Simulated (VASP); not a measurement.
A run of VASP 6.6.1:

File INCAR:

```
SYSTEM = Pt2SeS
PREC = Accurate ; ENCUT = 520
EDIFF = 1E-7 ; ISMEAR = -1
SIGMA = 0.05 ; LREAL = .False.
LASPH = .True. ; NELM = 100
ALGO = Normal ; ISIF = 2
LWAVE = .False. ; LCHARG = .False.
GGA = PE ; NBANDS = 24
```

Contents of KPOINTS:

```
regular mesh
0
Gamma
  7 7 6
  0 0 0
```

File POSCAR:

```
Pt2SeS
1.0
    4.4159387000      0.0000000000      0.0000000000
   -2.2079693500      3.8243151000      0.0000000000
    0.0000000000      0.0000000000      4.6367362100
Pt Se S
2 1 1
Direct
    0.3333333300      0.6666666700      0.0000000000
    0.6666666700      0.3333333300      0.0000000000
    0.0000000000      0.0000000000      0.0000000000
    0.0000000000      0.0000000000      0.5000000000
```

Potentials or basis: VASP PAW PBE potentials, release 64 (Pt, Se, S).

The run is started by

```bash
$ cat potpaw_PBE.64/Pt/POTCAR potpaw_PBE.64/Se/POTCAR potpaw_PBE.64/S/POTCAR > POTCAR
$ mpirun -np 1 vasp_std > vasp.out
```

Hardware: 1 thread of Intel(R) Xeon(R) Platinum 8488C (Sapphire Rapids), with other jobs on the host.

Q: Estimate the wall time of this run.

A: It took 56 s on 1 thread of Intel(R) Xeon(R) Platinum 8488C (Sapphire Rapids) (shared host), peak memory 0.23 GiB. Counts: scf iterations 14, k points 32.
